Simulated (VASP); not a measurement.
Computed with PBEsol GGA, VASP's PBE PAW potentials (set 64) (plane waves; VASP).

A VASP calculation is set up with these files.

INCAR:
```
! general
SYSTEM=BeCl2
PREC  =Accurate
ENCUT =400
LREAL =.False.
LASPH =.True.
ICHARG=11

! electronic loop
EDIFF =1E-7
NELM  =100
ALGO  =Normal

! smearing
ISMEAR=0
SIGMA =0.05

! functional
GGA   =PS

! output
LWAVE =.False.
LCHARG=.False.
LORBIT=11
```

**POSCAR**
```
BeCl2
1.0
 -2.8240434554   5.2421835516   2.5952094808
  2.8240434554  -5.2421835516   2.5952094808
  2.8240434554   5.2421835516  -2.5952094808
Be Cl
2 4
direct
  0.2500000000   0.2500000000   0.0000000000
  0.7500000000   0.7500000000   0.0000000000
  0.6043793576   0.3052064121   0.9095857697
  0.3956206424   0.6947935879   0.0904142303
  0.8956206424   0.8052064121   0.7008270545
  0.1043793576   0.1947935879   0.2991729455
```

**KPOINTS**
```
k-points along high-symmetry lines
8
Line-mode
Reciprocal
  0.000000   0.000000   0.000000 ! GAMMA
  0.500000  -0.500000   0.500000 ! X

  0.500000  -0.500000   0.500000 ! X
  0.321208  -0.321208   0.678792 ! F_0

 -0.321208   0.321208   0.321208 ! SIGMA_0
  0.000000   0.000000   0.000000 ! GAMMA

  0.000000   0.000000   0.000000 ! GAMMA
  0.318830   0.318830  -0.318830 ! LAMBDA_0

  0.681170  -0.318830   0.318830 ! G_0
  0.500000  -0.500000   0.500000 ! X

  0.000000   0.000000   0.000000 ! GAMMA
  0.000000   0.500000   0.000000 ! R

  0.000000   0.500000   0.000000 ! R
  0.250000   0.250000   0.250000 ! W

  0.250000   0.250000   0.250000 ! W
  0.500000   0.000000   0.000000 ! S

  0.500000   0.000000   0.000000 ! S
  0.000000   0.000000   0.000000 ! GAMMA

  0.000000   0.000000   0.000000 ! GAMMA
  0.000000   0.000000   0.500000 ! T

  0.000000   0.000000   0.500000 ! T
  0.250000   0.250000   0.250000 ! W
```

POTCAR, in this order: Be Cl (PBE.64 set). Program: vasp_std. Read from the step before: CHGCAR.

The run wrote:

**OSZICAR**
```
       N       E                     dE             d eps       ncg     rms          rms(c)
DAV:   1     0.193356754721E+03    0.19336E+03   -0.11635E+04  3520   0.108E+03
DAV:   2    -0.759712803398E+01   -0.20095E+03   -0.19451E+03  5148   0.224E+02
DAV:   3    -0.241692009950E+02   -0.16572E+02   -0.16530E+02  4224   0.780E+01
DAV:   4    -0.244789975558E+02   -0.30980E+00   -0.30933E+00  4288   0.130E+01
DAV:   5    -0.244875824104E+02   -0.85849E-02   -0.85816E-02  4212   0.214E+00
DAV:   6    -0.244879263446E+02   -0.34393E-03   -0.34389E-03  4580   0.427E-01
DAV:   7    -0.244879370213E+02   -0.10677E-04   -0.10676E-04  4264   0.680E-02
DAV:   8    -0.244879375487E+02   -0.52746E-06   -0.52747E-06  4160   0.135E-02
DAV:   9    -0.244879375653E+02   -0.16586E-07   -0.16588E-07  2956   0.238E-03
   1 F= -.24487938E+02 E0= -.24487938E+02  d E =-.386360E-16
```

File OUTCAR:
```
 val. band max:       -1.6181502574   @ k =  -0.2753   0.2753   0.2753

 cond. band min:       4.6920608093   @ k =   0.0000   0.0000   0.0000



 k-point     1 :       0.0000    0.0000    0.0000
  band No.  band energies     occupation
      1     -15.7725      2.00000
      2     -14.9250      2.00000
      3     -14.7060      2.00000
      4     -14.6896      2.00000
      5      -5.3408      2.00000
      6      -5.1845      2.00000
      7      -5.0166      2.00000
      8      -3.9069      2.00000
      9      -3.7850      2.00000
     10      -3.3814      2.00000
     11      -3.2871      2.00000
     12      -3.0563      2.00000
     13      -2.2592      2.00000
     14      -2.0530      2.00000
     15      -2.0434      2.00000
     16      -1.8018      2.00000
     17       4.6921      0.00000
     18       5.1538      0.00000
     19       6.3411      0.00000
     20       6.9765      0.00000

 k-point     2 :       0.0714   -0.0714    0.0714
  band No.  band energies     occupation
      1     -15.7692      2.00000
      2     -14.9247      2.00000
      3     -14.7067      2.00000
      4     -14.6941      2.00000
      5      -5.3320      2.00000
      6      -5.1916      2.00000
      7      -5.0091      2.00000
      8      -3.8961      2.00000
      9      -3.7808      2.00000
     10      -3.3757      2.00000
     11      -3.2835      2.00000
     12      -3.0554      2.00000
     13      -2.2655      2.00000
     14      -2.0736      2.00000
     15      -2.0617      2.00000
     16      -1.7987      2.00000
     17       4.7500      0.00000
     18       5.1833      0.00000
     19       6.2613      0.00000
     20       6.9517      0.00000

 k-point     3 :       0.1429   -0.1429    0.1429
  band No.  band energies     occupation
      1     -15.7598      2.00000
      2     -14.9240      2.00000
      3     -14.7088      2.00000
      4     -14.7069      2.00000
      5      -5.3071      2.00000
      6      -5.2110      2.00000
...
```

The density is held fixed in this step, so its total energy and stress have no physical meaning. Without a dispersion term in the relaxation, distances and binding between the weakly bound layers, chains or molecules are unreliable, and so is what depends on them.

The structure comes from a computed database's BeCl2 entry (Ibam), a phase known from measurement. It was relaxed first, which changed the volume by +10 %.
